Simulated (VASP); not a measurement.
# Zn3CdSe4 (Cm) in VASP: single point with PBEsol

Aim: the single point of Zn3CdSe4 with PBEsol.

Program: VASP 6.6.1. These are calculated values, not measurements. Logs are shortened: lines on timing, memory, paths and dates and some standing lists are left out, and cuts for length are marked.

**1. The cell of the first run**

Symmetry: Cm, No. 8, monoclinic system. The conventional cell has a = 13.477 Å, b = 4.049 Å, c = 7.049 Å, α = 90.00°, β = 99.84°, γ = 90.00°. Cd (site symmetry m) has 4 Se at 2.60 to 2.62 Å within 3.4 Å. Zn (site symmetry m) has 4 Se at 2.44 to 2.47 Å within 3.2 Å. Zn (site symmetry m) has 4 Se at 2.42 to 2.45 Å within 3.2 Å. Zn (site symmetry m) has 4 Se at 2.43 to 2.47 Å within 3.2 Å. Se (site symmetry m) has 3 Zn at 2.46 to 2.47 Å and 1 Cd at 2.62 Å within 3.3 Å. Within 3.2 Å of Se (site symmetry m) lie 3 Zn at 2.44 Å and 1 Cd at 2.60 Å. Within 3.2 Å of Se (site symmetry m) lie 4 Zn at 2.45 to 2.47 Å. Se (site symmetry m) has 2 Zn at 2.42 to 2.43 Å and 2 Cd at 2.60 Å within 3.2 Å.

**2. Single point, PBEsol**

INCAR reads:

```
PREC = Accurate
ENCUT = 500
EDIFF = 1E-6
ISMEAR = 0
SIGMA = 0.02
LREAL = F
LASPH = T
NELM = 120
ALGO = Normal
ISIF = 2
LWAVE = F
LCHARG = T
GGA = PS
LELF = T
LVHAR = T
NBANDS = 46
GGA_COMPAT = F
```

KPOINTS reads:

```
Automatic mesh
0
Gamma
  4 4 2
```

POSCAR reads:

```
Zn3CdSe4
1.0
   -2.8633072767      2.8633072767      0.0000000000
   -2.8755228043     -5.7388300810      2.8821850976
    2.8709198466      2.8709198466      5.7627734140
Cd Zn Se
1 3 4
Direct
    0.0021263453      0.0042526906      0.0024343778
    0.7522518832      0.5045037664      0.2559695111
    0.4999908131     -0.0000183737      0.4997483922
    0.2464122624      0.4928245248      0.7434926168
    0.1992154987      0.3984309975      0.0665192789
    0.9361106016      0.8722212031      0.3282090008
    0.6842898814      0.3685797627      0.5604844288
    0.4296027143      0.8592054285      0.7931423938
```

Potentials or basis: VASP PAW PBE potentials, release 64 (Cd, Zn, Se).

Started as:

```sh
$ cat potpaw_PBE.64/Cd/POTCAR potpaw_PBE.64/Zn/POTCAR potpaw_PBE.64/Se/POTCAR > POTCAR
$ mpirun -np 1 vasp_std > vasp.out
```

OUTCAR:

```text
PREC = Accurate
   ENCUT = 500
   EDIFF = 1E-6
   ISMEAR = 0
   LREAL = F
   LASPH = T
   NELM = 120
   ISIF = 2
   GGA = PS

 ion  position               nearest neighbor table
   1  0.002  0.004  0.002-   8 2.60   8 2.60   6 2.60   5 2.62
   2  0.752  0.505  0.256-   6 2.44   5 2.46   5 2.46   7 2.47
   3  0.500  1.000  0.500-   8 2.42   6 2.44   6 2.44   7 2.45
   4  0.246  0.493  0.743-   8 2.43   5 2.47   7 2.47   7 2.47
   5  0.199  0.398  0.067-   2 2.46   2 2.46   4 2.47   1 2.62
   6  0.936  0.872  0.328-   3 2.44   3 2.44   2 2.44   1 2.60
   7  0.684  0.369  0.560-   3 2.45   4 2.47   4 2.47   2 2.47
   8  0.430  0.859  0.793-   3 2.42   4 2.43   1 2.60   1 2.60

  LATTYP: Found a base centered monoclinic cell.
 ALAT       =    13.4774669360
 B/A-ratio  =     0.3004517097
 C/A-ratio  =     0.5230501712
 COS(beta)  =    -0.1709696487

  Lattice vectors:

 A1 = (  -5.7388300810,  -2.8755228043,   2.8821850976)
 A2 = (  -2.8755228043,  -5.7388300810,   2.8821850976)
 A3 = (   2.8709198466,   2.8709198466,   5.7627734140)

Analysis of symmetry for initial positions (statically):
=====================================================================
 Subroutine PRICEL returns:
 Original cell was already a primitive cell.

 Routine SETGRP: Setting up the symmetry group for a
 base centered monoclinic supercell.

 Subroutine GETGRP returns: Found  2 space group operations
 (whereof  2 operations were pure point group operations)
 out of a pool of  4 trial point group operations.

The static configuration has the point symmetry C_1h.

Analysis of symmetry for dynamics (positions and initial velocities):
=====================================================================
 Subroutine PRICEL returns:
 Original cell was already a primitive cell.

 Routine SETGRP: Setting up the symmetry group for a
 base centered monoclinic supercell.

 Subroutine GETGRP returns: Found  2 space group operations
 (whereof  2 operations were pure point group operations)
 out of a pool of  4 trial point group operations.

The dynamic configuration has the point symmetry C_1h.

 Subroutine INISYM returns: Found  2 space group operations
 (whereof  2 operations are pure point group operations),
 and found     1 'primitive' translations

----------------------------------------------------------------------------------------

                                     Primitive cell

  volume of cell :     189.5269

  direct lattice vectors                    reciprocal lattice vectors
    -2.863307277  2.863307277  0.000000000    -0.218154239  0.131092245  0.043372867
    -2.875522804 -5.738830081  2.882185098    -0.087061994 -0.087061994  0.086745734
     2.870919847  2.870919847  5.762773414     0.043543059  0.043543059  0.130142673

  length of vectors
     4.049327984  7.036319566  7.049391389     0.258181437  0.150613426  0.143976079

  position of ions in fractional coordinates (direct lattice)
     0.002126345  0.004252691  0.002434378
     0.752251883  0.504503766  0.255969511
     0.499990813  0.999981626  0.499748392
     0.246412262  0.492824525  0.743492617
     0.199215499  0.398430998  0.066519279
     0.936110602  0.872221203  0.328209001
     0.684289881  0.368579763  0.560484429
     0.429602714  0.859205428  0.793142394

  ion indices of the primitive-cell ions
   primitive index   ion index
                 1           1
                 2           2
                 3           3
                 4           4
                 5           5
                 6           6
                 7           7
                 8           8

----------------------------------------------------------------------------------------

 KPOINTS: Automatic mesh

Automatic generation of k-mesh.
 Grid dimensions read from file:
 generate k-points for:    4    4    2

 Generating k-lattice:

  Cartesian coordinates                     Fractional coordinates (reciprocal lattice)
    -0.054538560  0.032773061  0.010843217     0.250000000  0.000000000  0.000000000
    -0.021765498 -0.021765498  0.021686434     0.000000000  0.250000000  0.000000000
     0.021771529  0.021771529  0.065071337     0.000000000  0.000000000  0.500000000

  Length of vectors
     0.064545359  0.037653356  0.071988039

  Shift w.r.t. Gamma in fractional coordinates (k-lattice)
     0.000000000  0.000000000  0.000000000

 Subroutine IBZKPT returns following result:
 ===========================================

 Found     14 irreducible k-points:

 Following reciprocal coordinates:
            Coordinates               Weight
  0.000000  0.000000  0.000000      1.000000
  0.250000 -0.000000  0.000000      4.000000
  0.500000 -0.000000  0.000000      2.000000
  0.000000  0.250000  0.000000      2.000000
  0.250000  0.250000 -0.000000      4.000000
  0.500000  0.250000  0.000000      2.000000
  0.000000  0.500000  0.000000      1.000000
  0.000000  0.000000  0.500000      1.000000
  0.250000  0.000000  0.500000      4.000000
  0.500000 -0.000000  0.500000      2.000000
  0.000000  0.250000  0.500000      2.000000
  0.250000  0.250000  0.500000      4.000000
  0.500000  0.250000  0.500000      2.000000
  0.000000  0.500000  0.500000      1.000000
   k-points           NKPTS =     14   k-points in BZ     NKDIM =     14   number of bands    NBANDS=     46
   number of dos      NEDOS =    301   number of ions     NIONS =      8
   total plane-waves  NPLWV =  87480
   dimension x,y,z NGX =    30 NGY =   54 NGZ =   54
   dimension x,y,z NGXF=    60 NGYF=  108 NGZF=  108
   ions per type =               1   3   4
   NGX,Y,Z   is equivalent  to a cutoff of  12.32, 12.76, 12.73 a.u.
   NGXF,Y,Z  is equivalent  to a cutoff of  24.63, 25.52, 25.47 a.u.
 SYSTEM =  unknown system
   PREC   = accura    normal or accurate (medium, high low for compatibility)
   ISTART =      0    job   : 0-new  1-cont  2-samecut
   ICHARG =      2    charge: 1-file 2-atom 10-const
   ISPIN  =      1    spin polarized calculation?
   LNONCOLLINEAR =      F non collinear calculations
   LSORBIT =      F    spin-orbit coupling
   LASPH  =      T    aspherical Exc in radial PAW
   ENCUT  =  500.0 eV  36.75 Ry    6.06 a.u.   7.38 12.83 12.85*2*pi/ulx,y,z
   NELM   =    120;   NELMIN=  2; NELMDL= -5     # of ELM steps
   EDIFF  = 0.1E-05   stopping-criterion for ELM
   LREAL  =      F    real-space projection
   EDIFFG = 0.1E-04   stopping-criterion for IOM
   NSW    =      0    number of steps for IOM
   IBRION =     -1    ionic relax: 0-MD 1-quasi-New 2-CG
   NFREE  =      0    steps in history (QN), initial steepest desc. (CG)
   ISIF   =      2    stress and relaxation
   ISYM   =      2    0-nonsym 1-usesym 2-fastsym
   POTIM  = 0.5000    time-step for ionic-motion
   TEBEG  =    0.0;   TEEND  =   0.0 temperature during run
   PSTRESS=    0.0 pullay stress
   NELECT =      72.0000    total number of electrons
   NUPDOWN=      -1.0000    fix difference up-down
   EMIN   =  10.00;   EMAX   =-10.00  energy-range for DOS
   EFERMI =   0.00;   METHOD = LEGACY
   ISMEAR =     0;   SIGMA  =   0.02  broadening in eV -4-tet -1-fermi 0-gaus
   EFERMI_NEDOS =   21; number of points for ismear=-14 and -15
   IALGO  =     38    algorithm
   IMIX   =      4    mixing-type and parameters
     AMIX     =   0.40;   BMIX     =  1.00
     AMIX_MAG =   1.60;   BMIX_MAG =  1.00
  volume/ion in A,a.u.               =      23.69       159.87
  Fermi-wavevector in a.u.,A,eV,Ry     =   1.185665  2.240582 19.127093  1.405802
  Thomas-Fermi vector in A             =   2.321854
   LORBIT       =      0    0 simple, 1 ext, 2 COOP (PROOUT), +10 PAW based schemes
   GGA     = PS    functional components
   LHFCALC =     F    Hartree Fock is set to
   AEXX    =    0.0000 exact exchange contribution
   IVDW    =     0    specifies the selected vdW correction
   LEPSILON=     F    determine dielectric tensor
   LRPA    =     F    only Hartree local field effects (RPA)
 non-spin polarized calculation
 Gauss-broadening in eV      SIGMA  =   0.02
  energy-cutoff  :      500.00
  volume of cell :      189.53
 maximum number of plane-waves:      4837
 NGX is ok and might be reduce to    30
   NGX = 15   NGY = 25   NGZ = 25

 number of electron      71.9999982 magnetization

 Free energy of the ion-electron system (eV)
  ---------------------------------------------------
  ext. energy  EPLUGINS =         0.00000000
  ---------------------------------------------------
  free energy    TOTEN  =       -26.33315243 eV

  energy without entropy =      -26.33315243  energy(sigma->0) =      -26.33315243

 E-fermi :   1.6031     XC(G=0):  -9.4869

 val. band max:        1.4982907058   @ k =   0.0000   0.0000   0.0000
 cond. band min:       2.4060363972   @ k =   0.0000   0.0000   0.0000
 fundamental gap:      0.9077456914
 Fermi energy:         1.6030748812

 k-point     1 :       0.0000    0.0000    0.0000
  band No.  band energies     occupation
      1     -11.7656      2.00000
      2     -11.0508      2.00000
      3     -10.9556      2.00000
      4     -10.8883      2.00000
      5      -6.4467      2.00000
      6      -6.3697      2.00000
[... 38 lines left out ...]
     45       7.2359      0.00000
     46       7.8184      0.00000

 k-point     2 :       0.2500   -0.0000    0.0000
  band No.  band energies     occupation
      1     -11.5091      2.00000
      2     -10.9616      2.00000
      3     -10.8919      2.00000
      4     -10.8478      2.00000
      5      -6.4124      2.00000
      6      -6.2944      2.00000
[... 38 lines left out ...]
     45       7.8627      0.00000
     46       7.9835      0.00000

 k-point     3 :       0.5000   -0.0000    0.0000
  band No.  band energies     occupation
      1     -11.0456      2.00000
      2     -11.0081      2.00000
      3     -10.8586      2.00000
      4     -10.8215      2.00000
      5      -6.3321      2.00000
      6      -6.2990      2.00000
[... 38 lines left out ...]
     45       7.8061      0.00000
     46       8.0499      0.00000

 k-point     4 :       0.0000    0.2500    0.0000
  band No.  band energies     occupation
      1     -11.6759      2.00000
      2     -11.1692      2.00000
      3     -10.9971      2.00000
      4     -10.8348      2.00000
      5      -6.4463      2.00000
      6      -6.3757      2.00000
[... 430 lines left out ...]
     45       7.7630      0.00000
     46       8.1913      0.00000

 k-point    13 :       0.5000    0.2500    0.5000
  band No.  band energies     occupation
      1     -11.0397      2.00000
      2     -10.9950      2.00000
      3     -10.8620      2.00000
      4     -10.8251      2.00000
      5      -6.3226      2.00000
      6      -6.3140      2.00000
[... 38 lines left out ...]
     45       8.1135      0.00000
     46       8.3553      0.00000

 k-point    14 :       0.0000    0.5000    0.5000
  band No.  band energies     occupation
      1     -11.3391      2.00000
      2     -11.2653      2.00000
      3     -11.1588      2.00000
      4     -10.9749      2.00000
      5      -6.4440      2.00000
      6      -6.4171      2.00000
[... 38 lines left out ...]
     45       7.7711      0.00000
     46       8.0086      0.00000

------------------------ aborting loop because EDIFF is reached ----------------------------------------

  FORCE on cell =-STRESS in cart. coord.  units (eV):
  Direction    XX          YY          ZZ          XY          YZ          ZX
  --------------------------------------------------------------------------------------
  -------------------------------------------------------------------------------------
  Total        0.4594616      0.4594616      0.2524334     -0.2477460      0.0128810      0.0128810
  in kB        3.8840870      3.8840870      2.1339609     -2.0943357      0.1088901      0.1088903
  external PRESSURE =       3.3007116 kB  Pullay stress =       0.0000000 kB

 VOLUME and BASIS-vectors are now :
 -----------------------------------------------------------------------------
  energy-cutoff  :      500.00
  volume of cell :      189.53
      direct lattice vectors                 reciprocal lattice vectors
    -2.863307277  2.863307277  0.000000000    -0.218154239  0.131092245  0.043372867
    -2.875522804 -5.738830081  2.882185098    -0.087061994 -0.087061994  0.086745734
     2.870919847  2.870919847  5.762773414     0.043543059  0.043543059  0.130142673

 POSITION                                       TOTAL-FORCE (eV/Angst)
 -----------------------------------------------------------------------------------
     -0.01133     -0.01133      0.02629        -0.000325     -0.000325      0.017415
     -2.86977     -0.00647      2.92917         0.000579      0.000579      0.013156
     -2.87236     -2.87236      5.76207        -0.003205     -0.003205      0.012827
      0.01183      0.01183      5.70499         0.002057      0.002057      0.015031
     -1.52514     -1.52514      1.53169        -0.016262     -0.016262      0.000489
     -4.24620     -1.38290      4.40530         0.011900      0.011900     -0.003405
     -1.41009      1.45322      4.29226         0.002609      0.002609     -0.016589
     -1.42370     -1.42370      7.04709         0.002647      0.002647     -0.038923
 -----------------------------------------------------------------------------------
    total drift:                                0.000325      0.000183      0.000335

  FREE ENERGIE OF THE ION-ELECTRON SYSTEM (eV)
  ---------------------------------------------------
  free  energy   TOTEN  =       -26.3331524328 eV

  energy  without entropy=      -26.3331524328  energy(sigma->0) =      -26.33315243
```

It took 5.4 min on 1 thread of Intel Xeon 8259CL, shared host; peak memory 0.34 GiB.

Results:

```
Free energy            : -26.3332 eV
Pressure               : 0.3 GPa
Largest force          : 0.039 eV/Å
Band gap on the k mesh : 0.91 eV
```

Forces on the atoms (eV/Å):
```
Cd   0.000  0.000  0.017
Zn   0.001  0.001  0.013
Zn  -0.003 -0.003  0.013
Zn   0.002  0.002  0.015
Se  -0.016 -0.016  0.000
Se   0.012  0.012 -0.003
Se   0.003  0.003 -0.017
Se   0.003  0.003 -0.039
```

Caveat: the k points lie up to 0.45 Å⁻¹ apart; the PAW data sets were made with another functional, which shifts forces and pressure a little.
